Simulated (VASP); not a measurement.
A periodic (001) film of BAs (zinc blende) under biaxial in-plane strain, normal axis and ions relaxed with LDA. Gaps from mBJ in VASP (PAW), over mesh and path in the film cell's folded zone.

```tsv
strain (%)	gap (eV)
-1	1.599
+0	1.705
+1	1.499
```

Question: Take the slope on the side of compression and predict the gap at -2 %.

Answer: The slope is 0.106 eV per cent, which gives 1.705 + (0.106)(-2) = 1.49 eV. The run gave 1.45 eV, -0.04 eV from the line.

Runs of the series that failed, ran out of time, didn't relax or are held back are left out.

The compound is BAs in the zinc blende structure.
